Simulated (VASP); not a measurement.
**Si: relaxation of cell and atoms with PBE**

The system is Si.

```
Si
1.0
     3.15148    0.00000    0.00000
    -1.57574    2.72926    0.00000
     0.00000    0.00000    5.11502
Si
2
Cartesian
  0.0000 1.8195 1.2788
  1.5757 0.9098 3.8363
```

```yaml
Program: VASP 6.6.1
Task: relaxation of cell and atoms
Functional: PBE
Potentials_or_basis: VASP PAW PBE potentials, release 64 (Si)
Cutoff: 600 eV
k_mesh: 6 × 6 × 4
Occupations: gaussian, width 0.1 eV
Spin: no spin polarisation
Dipole_correction: no
Further_INCAR_settings: ALGO = Normal; EDIFF = 1e-07; IBRION = 2; EDIFFG = -0.04; NSW = 90; ISIF = 3
```

```yaml
Relaxed_volume: 14.42 Å³/atom
Relaxed_cell: a = 2.743 Å, b = 2.743 Å, c = 4.426 Å, α = 90.00°, β = 90.00°, γ = 120.00°
Space_group_after_relaxing_to_0.05_Å: P6_3/mmc (No. 194)
Energy_gained_by_relaxing: 526.5 meV/atom
Ionic_steps: 7
Pressure_after_relaxing: -0.1 GPa
Band_gap_on_the_k_mesh: zero (band 4 reaches 18.14 eV, above the bottom of band 5 at 6.63 eV)
```

Stress tensor (GPa, compression positive):
```
-0.09  0.00  0.00
 0.00 -0.09  0.00
 0.00  0.00  0.02
```

Step by step:
```tsv
step	energy change (eV)	largest force (eV/Å)	pressure (GPa)	volume (Å³)
1	0.0000	0.0000	-15.73	44.00
2	-0.9870	0.0000	-6.53	31.62
3	-1.0488	0.0000	-1.32	29.20
4	-1.0504	0.0000	0.31	28.67
5	-1.0509	0.0000	0.93	28.60
6	-1.0526	0.0000	0.61	28.63
7	-1.0530	0.0000	-0.05	28.85
```

Final structure:
```cif
data_structure
_symmetry_space_group_name_H-M 'P 1'
_symmetry_Int_Tables_number 1
_cell_length_a 2.7432
_cell_length_b 2.7432
_cell_length_c 4.4264
_cell_angle_alpha 90.000
_cell_angle_beta 90.000
_cell_angle_gamma 120.000
_cell_volume 28.85
loop_
_atom_site_label
_atom_site_type_symbol
_atom_site_fract_x
_atom_site_fract_y
_atom_site_fract_z
_atom_site_occupancy
Si1 Si 0.33333 0.66667 0.25000 1
Si2 Si 0.66667 0.33333 0.75000 1
```

Levels at points of the mesh, in eV from the Fermi level:
```csv
k point,band 2,band 3,band 4,band 5,band 6,band 7
"(0.00, 0.00, 0.00)",-7.61,-7.06,7.78,7.78,9.29,9.29
"(0.50, 0.00, 0.00)",-7.92,-1.77,-1.56,-1.28,-0.11,2.90
"(0.00, 0.00, 0.50)",-12.79,1.39,1.39,9.19,9.19,9.19
"(0.50, 0.00, 0.50)",-6.84,-6.14,-6.14,4.51,4.51,5.86
```

Wall time 23 s on 1 thread of Intel(R) Xeon(R) Platinum 8559C (Emerald Rapids), with other jobs on the host, peak memory 0.17 GiB.

Caveat: the k points lie up to 0.44 Å⁻¹ apart in the final cell; the volume moved by over 15 % at a fixed basis, so the end points are rough.
